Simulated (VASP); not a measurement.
Computed with LDA (Ceperley-Alder, Perdew-Zunger), VASP's LDA PAW potentials (set 64) (plane waves; VASP).

Input for VASP

File POSCAR:
```
PbI2
1.0
  2.2308741373  -3.8639874996   0.0000000000
  2.2308741373   3.8639874996   0.0000000000
  0.0000000000   0.0000000000   6.8161076382
Pb I
1 2
Cart
  0.0000000000   0.0000000000   0.0000000000
  2.2308741373   1.2879984092   1.8707115971
  2.2308741373  -1.2879984092   4.9453960411
```

**INCAR**
```
# general
SYSTEM =PbI2
PREC   =Accurate
ENCUT  =400
LREAL  =F   # projection in real space or not
LASPH  =T   # aspherical one-centre terms
NBANDS =54

# electronic loop
EDIFF  =1E-7
NELM   =100   # most electronic steps
ALGO   =Normal   # blocked Davidson
LMAXMIX=4   # l cut-off of mixed one-centre charges

# smearing
ISMEAR =0   # Gaussian
SIGMA  =0.01   # width (eV)

# output
LWAVE  =F
LCHARG =F
NEDOS  =1001   # DOS grid

# other
LOPTICS=T
CSHIFT =0.1
```

### KPOINTS
```
Automatic mesh
0
Gamma
10 10 6
0 0 0
```

POTCAR, in this order: Pb_d I (LDA.64 set). Program: vasp_std.

The dielectric response may not be converged in the k-mesh; for small gaps it tends to come out too large.

Problem. What does the run give for the energy per atom (σ→0)?

Solution. 
| Quantity | Value |
|---|---|
| energy per atom (σ→0) | -3.350 eV/atom |

File OSZICAR:
```
...
DAV:   7    -0.100504022337E+02    0.11563E-01   -0.63896E-02 11456   0.598E-01    0.881E-01
DAV:   8    -0.100493840177E+02    0.10182E-02   -0.83082E-03 10874   0.362E-01    0.138E-01
DAV:   9    -0.100493757475E+02    0.82702E-05   -0.57619E-04 10496   0.666E-02    0.609E-02
DAV:  10    -0.100493856110E+02   -0.98635E-05   -0.55973E-05 12122   0.194E-02    0.291E-02
DAV:  11    -0.100493840295E+02    0.15815E-05   -0.86601E-06 11968   0.837E-03    0.841E-03
DAV:  12    -0.100493839532E+02    0.76271E-07   -0.98289E-07  9912   0.312E-03
   1 F= -.10049384E+02 E0= -.10049384E+02  d E =-.204857E-31
 imaginary and real dielectric function
```

The compound is PbI2 in the 1T layered structure. It was relaxed first, which changed the volume by -7 %.
